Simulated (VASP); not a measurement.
These are revTPSS meta-GGA, VASP's PBE PAW potentials (set 64) (plane waves; VASP) values and carry that method's errors.

VASP input:

KPOINTS:
```
Automatic mesh
0
Gamma
16 16 16
0 0 0
```

**INCAR**
```
ALGO = Normal
EDIFF = 1E-7
ENCUT = 520
ISIF = 2
ISMEAR = 1
LASPH = .TRUE.
LCHARG = .FALSE.
LMAXMIX = 4
LMIXTAU = .TRUE.
LREAL = .FALSE.
LWAVE = .FALSE.
METAGGA = RTPSS
NELM = 100
PREC = Accurate
SIGMA = 0.1
SYSTEM = Mo
```

File POSCAR:
```
Mo
1
   -1.5562504562     1.5562504562     1.5562504562
    1.5562504562    -1.5562504562     1.5562504562
    1.5562504562     1.5562504562    -1.5562504562
Mo
1
Direct
  0.0000000000   0.0000000000   0.0000000000
```

POTCAR, in this order: Mo_sv (PBE.64 set). Program: vasp_std.

Question: What will the output report for the number of irreducible k-points (NKPTS), largest plane-wave count, number of space-group operations, FFT grid (NGX, NGY, NGZ)?

Answer: 
number of irreducible k-points (NKPTS): 145
largest plane-wave count: 420
number of space-group operations: 48
FFT grid (NGX, NGY, NGZ): 20 × 20 × 20

The compound is Mo in the bcc structure. This cell is one point of a volume scan, at 0.97 of the reference volume.
